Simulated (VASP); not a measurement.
# Ba2ZnBi2 (P1) in VASP: further runs

Runs on Ba2ZnBi2. Level: PBE. Tasks: single point.

Program: VASP 6.6.1. These are calculated values, not measurements. Logs are shortened: lines on timing, memory, paths and dates and some standing lists are left out, and cuts for length are marked.

## Step 1: The structure

The typed cell holds 10 atoms: a = 6.950 Å, b = 8.863 Å, c = 8.718 Å, α = 71.47°, β = 111.58°, γ = 65.69°.

The cell was built by a generator and needn't be a form met in nature.

## Step 2: Single point, PBE

INCAR reads:

```
SYSTEM = Ba2ZnBi2
PREC = Accurate
ENCUT = 520
EDIFF = 1E-7
ISMEAR = 0
SIGMA = 0.1
LREAL = .False.
LASPH = .True.
NELM = 100
ALGO = Fast
ISIF = 2
LWAVE = .False.
LCHARG = .True.
GGA = PE
LELF = .True.
LVHAR = .True.
NBANDS = 73
```

KPOINTS reads:

```
regular mesh
0
Gamma
  3 2 2
  0 0 0
```

POSCAR reads:

```
Ba2ZnBi2
1.0
    0.1084930000      0.0442040000      6.9488270000
    7.1803260000     -3.7830810000      3.5613340000
    7.0894270000      3.8177010000     -3.3420990000
Ba Bi Zn
4 4 2
Direct
    0.3180119842      0.0514761240      0.6862902424
    0.7363844266      0.9052606174      0.3614654748
    0.2060259005      0.6566064793      0.0714988752
    0.7630567162      0.3553524811      0.9019370717
    0.3088353357      0.7874600924      0.4182275031
    0.7104806132      0.1509833351      0.6051155136
    0.1919603896      0.4273646269      0.7957028544
    0.7821516590      0.5970585543      0.1727960468
    0.2473479306      0.4950152378      0.4863633829
    0.7256024100      0.5189112674      0.4674325799
```

Potentials or basis: VASP PAW PBE potentials, release 64 (Ba_sv, Bi_d, Zn).

Started as:

```console
cat potpaw_PBE.64/Ba_sv/POTCAR potpaw_PBE.64/Bi_d/POTCAR potpaw_PBE.64/Zn/POTCAR > POTCAR
mpirun -np 1 vasp_std > vasp.out
```

OUTCAR:

```text
SYSTEM = Ba2ZnBi2
   PREC = Accurate
   ENCUT = 520
   EDIFF = 1E-7
   ISMEAR = 0
   LREAL = .False.
   LASPH = .True.
   NELM = 100
   ISIF = 2
   GGA = PE

 ion  position               nearest neighbor table
   1  0.318  0.051  0.686-   6 3.42   9 3.49  10 3.59   8 3.60   7 3.61   6 3.67   5 3.80   8 4.05
                             3 4.56   3 4.59
   2  0.736  0.905  0.361-  10 3.29   9 3.32   5 3.46   6 3.49   7 3.50   8 3.58   5 3.67   7 4.17

   3  0.206  0.657  0.071-   9 3.29  10 3.31   5 3.51   8 3.53   8 3.55   7 3.61   6 3.68   6 3.98
                             1 4.56   1 4.59   4 4.74
   4  0.763  0.355  0.902-   9 3.38   7 3.44  10 3.46   5 3.52   6 3.60   7 3.66   8 3.66   5 4.16
                             3 4.74
   5  0.309  0.787  0.418-  10 2.65   9 2.72   2 3.46   3 3.51   4 3.52   2 3.67   1 3.80   4 4.16

   6  0.710  0.151  0.605-   9 2.86  10 3.16   1 3.42   2 3.49   4 3.60   1 3.67   3 3.68   3 3.98

   7  0.192  0.427  0.796-   9 2.78  10 2.98   4 3.44   2 3.50   1 3.61   3 3.61   4 3.66   2 4.17

   8  0.782  0.597  0.173-  10 2.66   9 2.87   3 3.53   3 3.55   2 3.58   1 3.60   4 3.66   1 4.05

   9  0.247  0.495  0.486-   5 2.72   7 2.78   6 2.86   8 2.87   3 3.29   2 3.32   4 3.38   1 3.49

  10  0.726  0.519  0.467-   5 2.65   8 2.66   7 2.98   6 3.16   2 3.29   3 3.31   4 3.46   1 3.59

  LATTYP: Found a triclinic cell.
 ALAT       =    13.0505188470
 B/A-ratio  =     0.5325316616
 C/A-ratio  =     0.5858112694
 COS(alpha) =     0.0123330384
 COS(beta)  =     0.3001228393
 COS(gamma) =     0.7854685125

  Lattice vectors:

 A1 = (  -6.9633400000,   3.8714890000,  10.3363200000)
 A2 = (   0.1084930000,   0.0442040000,   6.9488270000)
 A3 = (   0.0175940000,   7.6449860000,   0.0453940000)

Analysis of symmetry for initial positions (statically):
=====================================================================
 Subroutine PRICEL returns:
 Original cell was already a primitive cell.

 Routine SETGRP: Setting up the symmetry group for a
 triclinic supercell.

 Subroutine GETGRP returns: Found  1 space group operations
 (whereof  1 operations were pure point group operations)
 out of a pool of  2 trial point group operations.

The static configuration has the point symmetry C_1 .

Analysis of symmetry for dynamics (positions and initial velocities):
=====================================================================
 Subroutine PRICEL returns:
 Original cell was already a primitive cell.

 Routine SETGRP: Setting up the symmetry group for a
 triclinic supercell.

 Subroutine GETGRP returns: Found  1 space group operations
 (whereof  1 operations were pure point group operations)
 out of a pool of  2 trial point group operations.

The dynamic configuration has the point symmetry C_1 .

 Subroutine INISYM returns: Found  1 space group operations
 (whereof  1 operations are pure point group operations),
 and found     1 'primitive' translations

----------------------------------------------------------------------------------------

                                     Primitive cell

  volume of cell :     378.9238

  direct lattice vectors                    reciprocal lattice vectors
     0.108493000  0.044204000  6.948827000    -0.002514166  0.129960652  0.143121708
     7.180326000 -3.783081000  3.561334000     0.070400121 -0.130965124 -0.000266050
     7.089427000  3.817701000 -3.342099000     0.069790824  0.130655477 -0.001920801

  length of vectors
     6.949814487  8.862950027  8.718052640     0.193338862  0.148687967  0.148139469

  position of ions in fractional coordinates (direct lattice)
     0.318011984  0.051476124  0.686290242
     0.736384427  0.905260617  0.361465475
     0.206025901  0.656606479  0.071498875
     0.763056716  0.355352481  0.901937072
     0.308835336  0.787460092  0.418227503
     0.710480613  0.150983335  0.605115514
     0.191960390  0.427364627  0.795702854
     0.782151659  0.597058554  0.172796047
     0.247347931  0.495015238  0.486363383
     0.725602410  0.518911267  0.467432580

  ion indices of the primitive-cell ions
   primitive index   ion index
                 1           1
                 2           2
                 3           3
                 4           4
                 5           5
                 6           6
                 7           7
                 8           8
                 9           9
                10          10

----------------------------------------------------------------------------------------

 KPOINTS: regular mesh

Automatic generation of k-mesh.
 Grid dimensions read from file:
 generate k-points for:    3    2    2

 Generating k-lattice:

  Cartesian coordinates                     Fractional coordinates (reciprocal lattice)
    -0.000838055  0.043320217  0.047707236     0.333333333  0.000000000  0.000000000
     0.035200061 -0.065482562 -0.000133025     0.000000000  0.500000000  0.000000000
     0.034895412  0.065327739 -0.000960400     0.000000000  0.000000000  0.500000000

  Length of vectors
     0.064446287  0.074343984  0.074069734

  Shift w.r.t. Gamma in fractional coordinates (k-lattice)
     0.000000000  0.000000000  0.000000000

 Subroutine IBZKPT returns following result:
 ===========================================

 Found      8 irreducible k-points:

 Following reciprocal coordinates:
            Coordinates               Weight
  0.000000  0.000000  0.000000      1.000000
  0.333333  0.000000  0.000000      2.000000
 -0.000000  0.500000 -0.000000      1.000000
  0.333333  0.500000 -0.000000      2.000000
 -0.000000  0.000000  0.500000      1.000000
  0.333333  0.000000  0.500000      2.000000
 -0.000000  0.500000  0.500000      1.000000
  0.333333  0.500000  0.500000      2.000000
   k-points           NKPTS =      8   k-points in BZ     NKDIM =      8   number of bands    NBANDS=     73
   number of dos      NEDOS =    301   number of ions     NIONS =     10
   total plane-waves  NPLWV = 264600
   dimension x,y,z NGX =    54 NGY =   70 NGZ =   70
   dimension x,y,z NGXF=   108 NGYF=  140 NGZF=  140
   ions per type =               4   4   2
   NGX,Y,Z   is equivalent  to a cutoff of  12.92, 13.13, 13.35 a.u.
   NGXF,Y,Z  is equivalent  to a cutoff of  25.83, 26.26, 26.70 a.u.
 SYSTEM =  Ba2ZnBi2
   PREC   = accura    normal or accurate (medium, high low for compatibility)
   ISTART =      0    job   : 0-new  1-cont  2-samecut
   ICHARG =      2    charge: 1-file 2-atom 10-const
   ISPIN  =      1    spin polarized calculation?
   LNONCOLLINEAR =      F non collinear calculations
   LSORBIT =      F    spin-orbit coupling
   LASPH  =      T    aspherical Exc in radial PAW
   ENCUT  =  520.0 eV  38.22 Ry    6.18 a.u.  12.92 16.48 16.21*2*pi/ulx,y,z
   NELM   =    100;   NELMIN=  2; NELMDL= -5     # of ELM steps
   EDIFF  = 0.1E-06   stopping-criterion for ELM
   LREAL  =      F    real-space projection
   EDIFFG = 0.1E-05   stopping-criterion for IOM
   NSW    =      0    number of steps for IOM
   IBRION =     -1    ionic relax: 0-MD 1-quasi-New 2-CG
   NFREE  =      0    steps in history (QN), initial steepest desc. (CG)
   ISIF   =      2    stress and relaxation
   ISYM   =      2    0-nonsym 1-usesym 2-fastsym
   POTIM  = 0.5000    time-step for ionic-motion
   TEBEG  =    0.0;   TEEND  =   0.0 temperature during run
   PSTRESS=    0.0 pullay stress
   NELECT =     124.0000    total number of electrons
   NUPDOWN=      -1.0000    fix difference up-down
   EMIN   =  10.00;   EMAX   =-10.00  energy-range for DOS
   EFERMI =   0.00;   METHOD = LEGACY
   ISMEAR =     0;   SIGMA  =   0.10  broadening in eV -4-tet -1-fermi 0-gaus
   EFERMI_NEDOS =   21; number of points for ismear=-14 and -15
   IALGO  =     68    algorithm
   IMIX   =      4    mixing-type and parameters
     AMIX     =   0.40;   BMIX     =  1.00
     AMIX_MAG =   1.60;   BMIX_MAG =  1.00
  volume/ion in A,a.u.               =      37.89       255.71
  Fermi-wavevector in a.u.,A,eV,Ry     =   1.128145  2.131884 17.316275  1.272710
  Thomas-Fermi vector in A             =   2.264834
   LORBIT       =      0    0 simple, 1 ext, 2 COOP (PROOUT), +10 PAW based schemes
   GGA     = PE    functional components
   LHFCALC =     F    Hartree Fock is set to
   AEXX    =    0.0000 exact exchange contribution
   IVDW    =     0    specifies the selected vdW correction
   LEPSILON=     F    determine dielectric tensor
   LRPA    =     F    only Hartree local field effects (RPA)
 non-spin polarized calculation
 RMM-DIIS sequential band-by-band and
 Gauss-broadening in eV      SIGMA  =   0.10
  energy-cutoff  :      520.00
  volume of cell :      378.92
 maximum number of plane-waves:     10216
 NGX is ok and might be reduce to    54
   NGX = 25   NGY = 33   NGZ = 33

 number of electron     123.9999999 magnetization

 Free energy of the ion-electron system (eV)
  ---------------------------------------------------
  ext. energy  EPLUGINS =         0.00000000
  ---------------------------------------------------
  free energy    TOTEN  =       -32.14835956 eV

  energy without entropy =      -32.14355425  energy(sigma->0) =      -32.14595690

 E-fermi :   3.7462     XC(G=0):  -8.7128

 val. band max:        3.6582996871   @ k =   0.0000   0.0000   0.0000
 cond. band min:       3.8303781824   @ k =  -0.0000   0.5000   0.5000
 fundamental gap:      0.1720784953
 Fermi energy:         3.7462271927

 k-point     1 :       0.0000    0.0000    0.0000
  band No.  band energies     occupation
      1     -24.7077      2.00000
      2     -24.6596      2.00000
      3     -24.6506      2.00000
      4     -24.6418      2.00000
      5     -18.4644      2.00000
      6     -18.4349      2.00000
[... 65 lines left out ...]
     72       6.1458      0.00000
     73       6.4686      0.00000
[... 530 lines left out ...]
     72       6.4573      0.00000
     73       6.8403      0.00000

------------------------ aborting loop because EDIFF is reached ----------------------------------------

  FORCE on cell =-STRESS in cart. coord.  units (eV):
  Direction    XX          YY          ZZ          XY          YZ          ZX
  --------------------------------------------------------------------------------------
  -------------------------------------------------------------------------------------
  Total        5.1426770      2.0294905      7.7107739      0.1916389     -0.7928149     -1.9644769
  in kB       21.7444289      8.5811556     32.6029369      0.8102934     -3.3522049     -8.3062629
  external PRESSURE =      20.9761738 kB  Pullay stress =       0.0000000 kB

 VOLUME and BASIS-vectors are now :
 -----------------------------------------------------------------------------
  energy-cutoff  :      520.00
  volume of cell :      378.92
      direct lattice vectors                 reciprocal lattice vectors
     0.108493000  0.044204000  6.948827000    -0.002514166  0.129960652  0.143121708
     7.180326000 -3.783081000  3.561334000     0.070400121 -0.130965124 -0.000266050
     7.089427000  3.817701000 -3.342099000     0.069790824  0.130655477 -0.001920801

 POSITION                                       TOTAL-FORCE (eV/Angst)
 -----------------------------------------------------------------------------------
      5.26952      2.43937      0.09948        -0.065722     -0.294546     -0.267711
      9.14254     -2.01216      7.13289         0.173111     -0.564838     -0.166620
      5.24389     -2.20193      3.53108        -0.312786     -0.141743     -0.052179
      9.02855      2.13273      3.55351         0.051668      0.448891      0.303667
      8.65272     -1.36871      3.55269         0.987935     -0.990594     -0.005771
      5.45111      1.77037      3.45235         0.162010     -0.252065      0.482017
      8.73052      1.42949      0.19657         0.105696      0.533136     -0.611303
      5.59696     -1.56446      6.98386        -0.608979     -0.132317      0.447966
      7.02924     -0.00496      1.85622        -0.375836      0.346314     -0.210944
      7.11850     -0.14649      5.32790        -0.117098      1.047761      0.080879
 -----------------------------------------------------------------------------------
    total drift:                                0.001028     -0.000377      0.001529

  FREE ENERGIE OF THE ION-ELECTRON SYSTEM (eV)
  ---------------------------------------------------
  free  energy   TOTEN  =       -32.1483595614 eV

  energy  without entropy=      -32.1435542450  energy(sigma->0) =      -32.14595690
```

It took 6.5 min on 1 thread of Intel Xeon 6975P-C (Granite Rapids), shared host; peak memory 0.67 GiB.

What came out:

```yaml
Free_energy: -32.1484 eV
Pressure: 2.1 GPa
Largest_force: 1.399 eV/Å
Band_gap_on_the_k_mesh: 0.17 eV, indirect (least direct gap 0.43 eV)
```

Forces on the atoms (eV/Å):
```
Ba  -0.066 -0.295 -0.268
Ba   0.173 -0.565 -0.167
Ba  -0.313 -0.142 -0.052
Ba   0.052  0.449  0.304
Bi   0.988 -0.991 -0.006
Bi   0.162 -0.252  0.482
Bi   0.106  0.533 -0.611
Bi  -0.609 -0.132  0.448
Zn  -0.376  0.346 -0.211
Zn  -0.117  1.048  0.081
```

Caveat: the k mesh is coarse (spacing up to 0.47 Å⁻¹), so the values aren't converged; spin-orbit coupling is left out, which as a rule narrows the gap of such compounds by several tenths of an eV; an odd mesh through Γ misses points on the zone boundary, where band edges often lie; forces of over 1 eV/Å show positions far from the minimum, so gaps and moduli don't describe the material at rest.

(Continued in part 2 of 2.)
